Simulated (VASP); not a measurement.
VASP runs on Ga₂O₃ (space group R-3c) share one base input (LDA (Ceperley-Alder, Perdew-Zunger), plane waves, VASP's LDA PAW potentials (set 64)) and change the settings named in each case.

### INCAR
```
SYSTEM = Ga2O3
PREC = Accurate; ENCUT = 400; LREAL = .FALSE.
LASPH = .TRUE.
EDIFF = 1E-6; NELM = 100; ALGO = Normal
LMAXMIX = 4
ISMEAR = 0; SIGMA = 0.01
ISIF = 2
LWAVE = .FALSE.; LCHARG = .FALSE.
```

### KPOINTS
```
Regular mesh
0
Gamma
  6 6 6
0.5 0.5 0.5
```

POSCAR:
```
Ga2O3
1
    2.5244370000     1.4574840000     4.5297310000
   -2.5244370000     1.4574840000     4.5297310000
    0.0000000000    -2.9149680000     4.5297310000
Ga O
4 6
Direct
  0.8555900000   0.8555900000   0.8555900000
  0.1444100000   0.1444100000   0.1444100000
  0.6444100000   0.6444100000   0.6444100000
  0.3555900000   0.3555900000   0.3555900000
  0.7500000000   0.4468400000   0.0531600000
  0.2500000000   0.5531600000   0.9468400000
  0.0531600000   0.7500000000   0.4468400000
  0.9468400000   0.2500000000   0.5531600000
  0.4468400000   0.0531600000   0.7500000000
  0.5531600000   0.9468400000   0.2500000000
```

POTCAR, in this order: Ga_d O (LDA.64 set). Program: vasp_std.

| change | E(σ→0) (eV/atom) | pressure (GPa) | largest force (eV/Å) | gap on the mesh (eV) |
|---|---|---|---|---|
| base run | -6.8210 | -17.11 | 0.038 | 2.66 |
| NBANDS = 44 | -6.8210 | -17.20 | 0.039 | - |
| KPOINTS 6×6×6 Γ-centred mesh | [?] | [?] | [?] | [?] |
| IVDW = 12 (refused) | - | - | - | - |
| GGA = PE, GGA_COMPAT = .FALSE., LNONCOLLINEAR = .TRUE., LSORBIT = .TRUE., MAGMOM = 0.0 0.0 0.0 0.0 0.0 0.0 0.0 0.0 0.0 0.0 0.0 0.0 0.0 0.0 0.0 0.0 0.0 0.0 0.0 0.0 0.0 0.0 0.0 0.0 0.0 0.0 0.0 0.0 0.0 0.0, POTCAR Ga_d O (PBE.64 set), program vasp_ncl | -5.9517 | -4.05 | 0.055 | 2.71 |
| KPOINTS 8×8×8 Γ-centred mesh shifted by (0.5, 0.5, 0.5) | [?] | [?] | [?] | [?] |

Task: What belongs in the gaps?

Result: 
- KPOINTS 8×8×8 Γ-centred mesh shifted by (0.5, 0.5, 0.5), E(σ→0) (eV/atom): -6.8210
- KPOINTS 8×8×8 Γ-centred mesh shifted by (0.5, 0.5, 0.5), pressure (GPa): -17.11
- KPOINTS 8×8×8 Γ-centred mesh shifted by (0.5, 0.5, 0.5), largest force (eV/Å): 0.038
- KPOINTS 8×8×8 Γ-centred mesh shifted by (0.5, 0.5, 0.5), gap on the mesh (eV): 2.57
- KPOINTS 6×6×6 Γ-centred mesh, E(σ→0) (eV/atom): -6.8211
- KPOINTS 6×6×6 Γ-centred mesh, pressure (GPa): -17.10
- KPOINTS 6×6×6 Γ-centred mesh, largest force (eV/Å): 0.039
- KPOINTS 6×6×6 Γ-centred mesh, gap on the mesh (eV): 2.41

Energies of different potentials or functionals have different zeros. At this cut-off the stress carries a Pulay error, which pulls relaxed volumes low.

The structure comes from a computed database's Ga2O3 entry; how it stands against other phases isn't given here. The cell was not relaxed at this level, and it may have been scaled.
